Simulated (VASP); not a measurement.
# PrSn3 (P1) in VASP: single point with PBE

Aim: the single point of PrSn3 with PBE.

All numbers are computed with VASP 6.6.1; they aren't measurements. Logs are shortened: lines on timing, memory, paths and dates and some standing lists are left out, and cuts for length are marked.

**1. The cell of the first run**

The typed cell holds 4 atoms: a = 4.784 Å, b = 4.679 Å, c = 4.881 Å, α = 89.82°, β = 88.03°, γ = 91.68°.

**2. Single point, PBE**

Input file POSCAR:

```
PrSn3
1.0
    4.7825690000     -0.0692470000      0.0829690000
   -0.0692470000      4.6788360000      0.0081890000
    0.0829690000      0.0081890000      4.8805640000
Sn Pr
3 1
Direct
    0.0060920000      0.4948640000      0.4512260000
    0.5063450000      0.9551210000      0.4828080000
    0.4695870000      0.5074230000      0.0509870000
    0.0307140000      0.0456830000      0.0295030000
```

Input file INCAR.step1:

```
SYSTEM = PrSn3
  ALGO = Normal
  EDIFF = 1E-6
  ENCUT = 520
  GGA = PE
  ISIF = 2
  ISMEAR = -1
  LASPH = .TRUE.
  LCHARG = .TRUE.
  LMAXMIX = 6
  LREAL = .FALSE.
  LWAVE = .FALSE.
  NBANDS = 36
  NELM = 100
  PREC = Accurate
  SIGMA = 0.1
```

Input file KPOINTS.step1:

```
Automatic mesh
0
Gamma
  4 4 4
  0.5 0 0.5
```

Input file INCAR.step2:

```
SYSTEM = PrSn3
  ALGO = Normal
  EDIFF = 1E-6
  ENCUT = 520
  GGA = PE
  ICHARG = 11
  ISIF = 2
  ISMEAR = -5
  LASPH = .TRUE.
  LCHARG = .FALSE.
  LMAXMIX = 6
  LORBIT = 10
  LREAL = .FALSE.
  LWAVE = .FALSE.
  NEDOS = 2001
  NELM = 100
  PREC = Accurate
  SIGMA = 0.1
```

Input file KPOINTS.step2:

```
k-points
0
G
  6 6 6
  0 0 0
```

Potentials or basis: VASP PAW PBE potentials, release 64 (Sn_d, Pr).

Command:

```console
cat potpaw_PBE.64/Sn_d/POTCAR potpaw_PBE.64/Pr/POTCAR > POTCAR
cp INCAR.step1 INCAR
cp KPOINTS.step1 KPOINTS
mpirun -np 1 vasp_std > vasp.out
cp INCAR.step2 INCAR
cp KPOINTS.step2 KPOINTS
mpirun -np 1 vasp_std > vasp.out
```

OUTCAR:

```text
SYSTEM = PrSn3
   EDIFF = 1E-6
   ENCUT = 520
   GGA = PE
   ICHARG = 11
   ISIF = 2
   ISMEAR = -5
   LASPH = .TRUE.
   LORBIT = 10
   LREAL = .FALSE.
   NELM = 100
   PREC = Accurate

 ion  position               nearest neighbor table
   1  0.006  0.495  0.451-   3 2.90   4 2.95   2 3.18   2 3.26   3 3.28   4 3.29   2 3.43   4 3.52
                             2 3.54   3 3.73
   2  0.506  0.955  0.483-   3 2.98   1 3.18   4 3.26   1 3.26   4 3.30   3 3.34   1 3.43   3 3.47
                             4 3.48   1 3.54
   3  0.470  0.507  0.051-   1 2.90   4 2.97   2 2.98   1 3.28   4 3.33   2 3.34   2 3.47   4 3.49
                             4 3.63   1 3.73
   4  0.031  0.046  0.030-   1 2.95   3 2.97   2 3.26   1 3.29   2 3.30   3 3.33   2 3.48   3 3.49
                             1 3.52   3 3.63

  LATTYP: Found a triclinic cell.
 ALAT       =     6.7163348843
 B/A-ratio  =     0.7267767516
 C/A-ratio  =     0.6967126636
 COS(alpha) =     0.0031756864
 COS(beta)  =     0.0231331392
 COS(gamma) =     0.7023390239

  Lattice vectors:

 A1 = (  -4.6996000000,   0.0774360000,   4.7975950000)
 A2 = (   0.0829690000,   0.0081890000,   4.8805640000)
 A3 = (  -0.0692470000,   4.6788360000,   0.0081890000)

Analysis of symmetry for initial positions (statically):
=====================================================================
 Subroutine PRICEL returns:
 Original cell was already a primitive cell.

 Routine SETGRP: Setting up the symmetry group for a
 triclinic supercell.

 Subroutine GETGRP returns: Found  1 space group operations
 (whereof  1 operations were pure point group operations)
 out of a pool of  2 trial point group operations.

The static configuration has the point symmetry C_1 .

Analysis of symmetry for dynamics (positions and initial velocities):
=====================================================================
 Subroutine PRICEL returns:
 Original cell was already a primitive cell.

 Routine SETGRP: Setting up the symmetry group for a
 triclinic supercell.

 Subroutine GETGRP returns: Found  1 space group operations
 (whereof  1 operations were pure point group operations)
 out of a pool of  2 trial point group operations.

The dynamic configuration has the point symmetry C_1 .

 Subroutine INISYM returns: Found  1 space group operations
 (whereof  1 operations are pure point group operations),
 and found     1 'primitive' translations

----------------------------------------------------------------------------------------

                                     Primitive cell

  volume of cell :     109.1557

  direct lattice vectors                    reciprocal lattice vectors
     4.782569000 -0.069247000  0.082969000     0.209199351  0.003102394 -0.003561569
    -0.069247000  4.678836000  0.008189000     0.003102394  0.213775007 -0.000411429
     0.082969000  0.008189000  4.880564000    -0.003561569 -0.000411429  0.204955589

  length of vectors
     4.783789841  4.679355567  4.881276050     0.209252666  0.213797914  0.204986945

  position of ions in fractional coordinates (direct lattice)
     0.006092000  0.494864000  0.451226000
     0.506345000  0.955121000  0.482808000
     0.469587000  0.507423000  0.050987000
     0.030714000  0.045683000  0.029503000

  ion indices of the primitive-cell ions
   primitive index   ion index
                 1           1
                 2           2
                 3           3
                 4           4

----------------------------------------------------------------------------------------

 KPOINTS: k-points

Automatic generation of k-mesh.
 Grid dimensions read from file:
 generate k-points for:    6    6    6

 Generating k-lattice:

  Cartesian coordinates                     Fractional coordinates (reciprocal lattice)
     0.034866559  0.000517066 -0.000593595     0.166666667  0.000000000 -0.000000000
     0.000517066  0.035629168 -0.000068572    -0.000000000  0.166666667  0.000000000
    -0.000593595 -0.000068572  0.034159265     0.000000000  0.000000000  0.166666667

  Length of vectors
     0.034875444  0.035632986  0.034164491

  Shift w.r.t. Gamma in fractional coordinates (k-lattice)
     0.000000000  0.000000000  0.000000000

 TETIRR: Found    648 inequivalent tetrahedra from     1296

 Subroutine IBZKPT returns following result:
 ===========================================

 Found    112 irreducible k-points:

 Following reciprocal coordinates:
            Coordinates               Weight
  0.000000  0.000000  0.000000      1.000000
  0.166667 -0.000000 -0.000000      2.000000
  0.333333 -0.000000  0.000000      2.000000
  0.500000 -0.000000 -0.000000      1.000000
  0.000000  0.166667  0.000000      2.000000
  0.166667  0.166667 -0.000000      2.000000
[... 16 lines left out ...]
  0.333333 -0.000000  0.166667      2.000000
  0.500000 -0.000000  0.166667      2.000000
 [... further k-points ...]
   k-points           NKPTS =    112   k-points in BZ     NKDIM =    112   number of bands    NBANDS=     33
   number of dos      NEDOS =   2001   number of ions     NIONS =      4
   total plane-waves  NPLWV =  46656
   dimension x,y,z NGX =    36 NGY =   36 NGZ =   36
   dimension x,y,z NGXF=    72 NGYF=   72 NGZF=   72
   ions per type =               3   1
   NGX,Y,Z   is equivalent  to a cutoff of  12.51, 12.79, 12.26 a.u.
   NGXF,Y,Z  is equivalent  to a cutoff of  25.02, 25.58, 24.52 a.u.
 SYSTEM =  PrSn3
   PREC   = accura    normal or accurate (medium, high low for compatibility)
   ISTART =      0    job   : 0-new  1-cont  2-samecut
   ICHARG =     11    charge: 1-file 2-atom 10-const
   ISPIN  =      1    spin polarized calculation?
   LNONCOLLINEAR =      F non collinear calculations
   LSORBIT =      F    spin-orbit coupling
   LASPH  =      T    aspherical Exc in radial PAW
   ENCUT  =  520.0 eV  38.22 Ry    6.18 a.u.   8.89  8.70  9.08*2*pi/ulx,y,z
   NELM   =    100;   NELMIN=  2; NELMDL=  0     # of ELM steps
   EDIFF  = 0.1E-05   stopping-criterion for ELM
   LREAL  =      F    real-space projection
[... 7 lines left out ...]
   TEBEG  =    0.0;   TEEND  =   0.0 temperature during run
   PSTRESS=    0.0 pullay stress
   NELECT =      55.0000    total number of electrons
   NUPDOWN=      -1.0000    fix difference up-down
   EMIN   =  10.00;   EMAX   =-10.00  energy-range for DOS
   EFERMI =   0.00;   METHOD = LEGACY
   ISMEAR =    -5;   SIGMA  =   0.10  broadening in eV -4-tet -1-fermi 0-gaus
   EFERMI_NEDOS =   21; number of points for ismear=-14 and -15
   IALGO  =     38    algorithm
   IMIX   =      4    mixing-type and parameters
     AMIX     =   0.40;   BMIX     =  1.00
     AMIX_MAG =   1.60;   BMIX_MAG =  1.00
  volume/ion in A,a.u.               =      27.29       184.15
  Fermi-wavevector in a.u.,A,eV,Ry     =   1.302708  2.461761 23.089732  1.697047
  Thomas-Fermi vector in A             =   2.433758
   LORBIT       =     10    0 simple, 1 ext, 2 COOP (PROOUT), +10 PAW based schemes
   GGA     = PE    functional components
   LHFCALC =     F    Hartree Fock is set to
   AEXX    =    0.0000 exact exchange contribution
   IVDW    =     0    specifies the selected vdW correction
   LEPSILON=     F    determine dielectric tensor
   LRPA    =     F    only Hartree local field effects (RPA)
 non-spin polarized calculation
 Fermi weights with tetrahedron method with Bloechl corrections
  energy-cutoff  :      520.00
  volume of cell :      109.16
 maximum number of plane-waves:      2957

 number of electron      55.0000001 magnetization

 Free energy of the ion-electron system (eV)
  ---------------------------------------------------
  ext. energy  EPLUGINS =         0.00000000
  ---------------------------------------------------
  free energy    TOTEN  =       -17.87467832 eV

  energy without entropy =      -17.87467832  energy(sigma->0) =      -17.87467832

 E-fermi :   8.1191     XC(G=0): -10.4724

 val. band max:        8.1675939585   @ k =  -0.3333  -0.3333   0.3333
 cond. band min:       8.1146253213   @ k =   0.1667  -0.3333   0.1667
 fundamental gap:     -0.0529686372
 Fermi energy:         8.1190813950

 k-point     1 :       0.0000    0.0000    0.0000
  band No.  band energies     occupation
      1     -27.8041      2.00000
      2     -13.4590      2.00000
      3     -13.4485      2.00000
      4     -13.4087      2.00000
      5     -13.4059      2.00000
      6     -13.2981      2.00000
[... 25 lines left out ...]
     32       8.4742      0.00000
     33       9.0143      0.00000

 k-point     2 :       0.1667   -0.0000   -0.0000
  band No.  band energies     occupation
      1     -27.8035      2.00000
      2     -13.4541      2.00000
      3     -13.4417      2.00000
      4     -13.4008      2.00000
      5     -13.3944      2.00000
      6     -13.3019      2.00000
[... 25 lines left out ...]
     32       8.4805      0.00000
     33       8.7274      0.00000
[... 754 lines left out ...]
     32       8.4553      0.00000
     33       8.5437      0.00000

 k-point    24 :       0.5000   -0.0000    0.1667
  band No.  band energies     occupation
      1     -27.8013      2.00000
      2     -13.4320      2.00000
      3     -13.4127      2.00000
      4     -13.3730      2.00000
      5     -13.3508      2.00000
      6     -13.3156      2.00000
[... 25 lines left out ...]
     32       8.4645      0.00000
     33       8.5412      0.00000

 [... further k-points ...]

------------------------ aborting loop because EDIFF is reached ----------------------------------------

  FORCE on cell =-STRESS in cart. coord.  units (eV):
  Direction    XX          YY          ZZ          XY          YZ          ZX
  --------------------------------------------------------------------------------------
  -------------------------------------------------------------------------------------
  Total       -9.0615586     -7.7903538     -9.5534819      1.3485666      1.4207654     -0.9390062
  in kB     -133.0047828   -114.3461480   -140.2251920     19.7941449     20.8538730    -13.7826527
  external PRESSURE =    -129.1920409 kB  Pullay stress =       0.0000000 kB

 VOLUME and BASIS-vectors are now :
 -----------------------------------------------------------------------------
  energy-cutoff  :      520.00
  volume of cell :      109.16
      direct lattice vectors                 reciprocal lattice vectors
     4.782569000 -0.069247000  0.082969000     0.209199351  0.003102394 -0.003561569
    -0.069247000  4.678836000  0.008189000     0.003102394  0.213775007 -0.000411429
     0.082969000  0.008189000  4.880564000    -0.003561569 -0.000411429  0.204955589

 POSITION                                       TOTAL-FORCE (eV/Angst)
 -----------------------------------------------------------------------------------
      0.03231      2.31866      2.20680        -0.596983      0.564823      1.864762
      2.39555      4.43775      2.40621         0.170202      0.613367      0.861836
      2.21493      2.34205      0.29196         1.490731      0.315314     -1.171933
      0.14618      0.21186      0.14691        -1.063951     -1.493503     -1.554665
 -----------------------------------------------------------------------------------
    total drift:                                0.059520      0.064162      0.084037

  FREE ENERGIE OF THE ION-ELECTRON SYSTEM (eV)
  ---------------------------------------------------
  free  energy   TOTEN  =       -17.8746783203 eV

  energy  without entropy=      -17.8746783203  energy(sigma->0) =      -17.87467832

 total charge

# of ion       s       p       d       f       tot
--------------------------------------------------
    1        1.231   1.123   9.980   0.000  12.334
    2        1.228   1.073   9.973   0.000  12.273
    3        1.226   1.137   9.982   0.000  12.344
    4        1.948   5.322   0.599   1.953   9.822
--------------------------------------------------
tot          5.632   8.654  30.534   1.953  46.774
```

Wall time 9.5 min (1 thread of Intel Xeon Platinum 8488C (Sapphire Rapids), shared host); peak memory 0.48 GiB.

What came out:

```
Valence electrons inside the program's atomic spheres : Sn 12.33, 12.27, 12.34; Pr 9.82
```

Caveat: spin-orbit coupling is left out, which moves the levels of the heavy elements; semilocal functionals describe open f shells poorly, which spoils levels, moments and volumes.
